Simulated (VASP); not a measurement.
Data:

```cif
data_AgCl
_chemical_formula_sum 'Ag1 Cl1'
_space_group_name_H-M_alt 'P 1'
_space_group_IT_number 1
_cell_length_a 3.95772
_cell_length_b 3.95772
_cell_length_c 3.95772
_cell_angle_alpha 60.000
_cell_angle_beta 60.000
_cell_angle_gamma 60.000
loop_
_space_group_symop_operation_xyz
  'x, y, z'
loop_
_atom_site_label
_atom_site_type_symbol
_atom_site_fract_x
_atom_site_fract_y
_atom_site_fract_z
_atom_site_occupancy
Ag1 Ag 0.00000 0.00000 0.00000 1
Cl1 Cl 0.50000 0.50000 0.50000 1
```

All values below come from PBE GGA, VASP's PBE PAW potentials (set 64) (plane waves; VASP). Settings: 480 eV cut-off, 8×8×8 Γ-centred mesh, Gaussian smearing of 0.050 eV, potentials Ag Cl.

Each relaxation starts from this cell; other phases were not tried.

The cell is relaxed at 20 GPa. What happens?

The volume per atom goes from 21.92 to 17.20 Å³ (-21.5 %), and the cell becomes a = b = c = 5.1629 Å, α = β = γ = 90.00°, space group Fm-3m. The gap on the mesh goes from 0.92 to 0.98 eV.

The cell is relaxed at 30 GPa. What happens?

The volume per atom goes from 21.92 to 16.12 Å³ (-26.5 %), and the cell becomes a = b = c = 5.052 Å, α = β = γ = 90.00°, space group Fm-3m. The gap on the mesh goes from 0.92 to 1.05 eV.

Failed runs are left out, and for metals the shear rows, which the mesh's noise covers.

The compound is AgCl in the rock salt structure.
